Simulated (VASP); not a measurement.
VASP inputs for LaAs (zincblende)

INCAR

```
NBANDS = 15
NSW = 0
ISIF = 2
METAGGA = R2SCAN
SIGMA = 0.01
IBRION = -1
LCHARG = .FALSE.
NELM = 120
PREC = Accurate
LWAVE = .FALSE.
ALGO = Normal
ISMEAR = 0
LREAL = .FALSE.
EDIFF = 1E-7
ENCUT = 520
LASPH = .TRUE.
```

KPOINTS

```
KPOINTS created by Atomic Simulation Environment
0
Gamma
6 6 6
0 0 0
```

KPOINTS_OPT

```
special points
7
Reciprocal
0.0000000000 0.0000000000 0.0000000000 1
-0.5000000000 -0.5000000000 0.0000000000 1
-0.3750000000 -0.3750000000 0.2500000000 1
-0.3750000000 0.0000000000 0.3750000000 1
0.0000000000 0.0000000000 0.5000000000 1
-0.5000000000 -0.2500000000 0.2500000000 1
0.2500000000 -0.5000000000 -0.2500000000 1
```

POSCAR

```
La As
 1.0000000000000000
     0.0000000000000000    3.4001315602985689    3.4001315602985689
     3.4001315602985689    0.0000000000000000    3.4001315602985689
     3.4001315602985689    3.4001315602985689    0.0000000000000000
 La  As
   1   1
Cartesian
  0.0000000000000000 -0.0000000000000000 -0.0000000000000000
  1.7000657801492844  1.7000657801492844  1.7000657801492844
```

VASP ran with the recommended PBE PAW datasets (16 valence electrons in the cell).

Task: Estimate the main results of this run.

Result: gap between bands v and c 1.68 eV; least direct gap 1.68 eV; pressure -0.1 GPa.

Band v is the last that the valence electrons fill when counted band by band, and c is the next. Levels in eV from the top of v:

| point | v−1 | v | c | c+1 |
| --- | --- | --- | --- | --- |
| Γ | -1.19 | -1.19 | 1.98 | 3.12 |
| X | -0.02 | -0.02 | 1.77 | 2.91 |
| K | -0.39 | -0.26 | 1.73 | 2.98 |
| L | -0.79 | -0.79 | 2.73 | 2.98 |
| W | -0.95 | 0.00 | 1.68 | 2.85 |

Run time: the r2SCAN single point behind this (2 atoms in its input) took 94 s (wall time) on one MPI rank of Intel Xeon Platinum 8488C. The command was `mpirun -np 1 vasp_std`. The host was shared with other jobs.
